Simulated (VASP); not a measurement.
A convergence study with VASP on LiI (space group no. 225 when undisturbed): a few settings are varied, all else stays as given below, so the limit is that of these other settings. One atom is moved off its site, so that forces are finite.

```xyz
2
Lattice="0.0000 3.0250 3.0250 3.0250 0.0000 3.0250 3.0250 3.0250 0.0000" Properties=species:S:1:pos:R:3 pbc="T T T"
Li     0.0000     0.0000     0.0500
I      3.0250     3.0250     3.0251
```

Calculation: PBE GGA, VASP's PBE PAW potentials (set 64) (plane waves; VASP 6.6.1). The last row used: 400 eV cut-off, 18×18×18 mesh shifted off Γ by half a step along each axis (as in all rows), Fermi-Dirac smearing of 0.050 eV, potentials Li_sv I.

Unless said otherwise, spin-orbit coupling is left out, though it shifts the bands of the heavy elements here. Gaps are read on the run's mesh. None of these shifted meshes holds Γ, where rock-salt LiI has its band edges, so all the gaps are too wide and fall slowly as the points close in on Γ, apart from a rise between the 3×3×3 and 4×4×4 meshes. The cut-off is low for Li_sv, so the pressure can carry a Pulay stress that no denser mesh removes.

| setting | E (eV/atom) | pressure (GPa) | largest force (eV/Å) | gap on the mesh (eV) | irreducible k-points |
|---|---|---|---|---|---|
| 2×2×2 mesh | -2.9359 | -0.77 | 0.019 | 5.163 | 3 |
| 3×3×3 mesh | -2.9389 | -0.83 | 0.018 | 4.655 | 10 |
| 4×4×4 mesh | -2.9391 | -0.84 | 0.018 | 4.773 | 20 |
| 5×5×5 mesh | -2.9392 | -0.84 | 0.018 | 4.611 | 39 |
| 6×6×6 mesh | -2.9391 | -0.84 | 0.018 | 4.573 | 63 |
| 7×7×7 mesh | -2.9391 | -0.84 | 0.018 | 4.501 | 100 |
| 8×8×8 mesh | -2.9391 | -0.84 | 0.018 | 4.457 | 144 |
| 9×9×9 mesh | -2.9391 | -0.84 | 0.018 | 4.430 | 205 |
| 10×10×10 mesh | -2.9391 | -0.84 | 0.018 | 4.407 | 275 |
| 11×11×11 mesh | -2.9391 | -0.84 | 0.018 | 4.392 | 366 |
| 12×12×12 mesh | -2.9391 | -0.84 | 0.018 | 4.375 | 468 |
| 14×14×14 mesh | -2.9391 | -0.84 | 0.018 | 4.355 | 735 |
| 15×15×15 mesh | -2.9391 | -0.84 | 0.018 | 4.348 | 904 |
| 17×17×17 mesh | -2.9391 | -0.84 | 0.018 | 4.338 | 1305 |
| 18×18×18 mesh | -2.9391 | -0.84 | 0.018 | 4.334 | 1539 |

Left out are rungs that failed or repeat a setting and relaxations that didn't move; long series are thinned to 24 rows.

The structure is a typed LiI crystal (space group no. 225). The cell was not relaxed at this level, it is distorted from the ideal structure.
